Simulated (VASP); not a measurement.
All values below come from PBEsol GGA, VASP's PBE PAW potentials (set 64) (plane waves; VASP).

The input files of a VASP run:

**KPOINTS**
```
Automatic
0
G
  10 10 10
```

### INCAR
```
SYSTEM = Bi
PREC = Accurate
ENCUT = 500
EDIFF = 1E-6
NELM = 100
ALGO = Normal
LREAL = .FALSE.
LASPH = .TRUE.
ISMEAR = 1
SIGMA = 0.1
GGA = PS
LMAXMIX = 4
LWAVE = .FALSE.
LCHARG = .FALSE.
IBRION = 2
ISIF = 3
NSW = 40
EDIFFG = -0.02
PSTRESS = 100
```

File POSCAR:
```
Bi
1.0
  3.7933113206  -2.1733659157  -0.0619320141
  3.7933113206   2.1733659157  -0.0619320141
  2.6064113511   0.0000000000   3.5104395596
Bi
2
Cartesian
  2.4871740828  -0.0000000000   0.8263489458
  7.7058599095   0.0000000000   2.5602265856
```

POTCAR, in this order: Bi_d (PBE.64 set). Program: vasp_std.

Unless said otherwise, spin-orbit coupling is left out, though it shifts the bands of the heavy elements here.

Q: What does the run give for the energy per atom (σ→0), pressure, band gap (on the k-mesh)?

A: 
The energy per atom (σ→0) is -4169 meV/atom, the band gap (on the k-mesh) is none (metal, semimetal or under 0.01 eV) and the pressure is 9.97 GPa.

**OSZICAR**
```
...
DAV:   5    -0.835959974781E+01   -0.37370E-01   -0.37365E-01  5864   0.606E+00    0.114E+00
DAV:   6    -0.834462019711E+01    0.14980E-01   -0.25272E-02  5576   0.191E+00    0.637E-01
DAV:   7    -0.833771467216E+01    0.69055E-02   -0.12362E-02  5714   0.154E+00    0.115E-01
DAV:   8    -0.833758241809E+01    0.13225E-03   -0.11628E-03  5035   0.452E-01    0.157E-02
DAV:   9    -0.833758424851E+01   -0.18304E-05   -0.47110E-05  6521   0.689E-02    0.737E-03
DAV:  10    -0.833758275310E+01    0.14954E-05   -0.34409E-06  3972   0.218E-02    0.157E-03
DAV:  11    -0.833758293332E+01   -0.18022E-06   -0.46740E-07  2519   0.919E-03
   1 F= -.46810864E+01 E0= -.46808368E+01  d E =-.468109E+01
```

The compound is Bi in the a7 structure. It was relaxed first under an external pressure of 10 GPa, where real bismuth has already left this structure for other phases, so the a7 cell is hypothetical here. With PSTRESS set, F and E0 in the last OSZICAR line are enthalpies of the cell (they include the PV term), not energies.
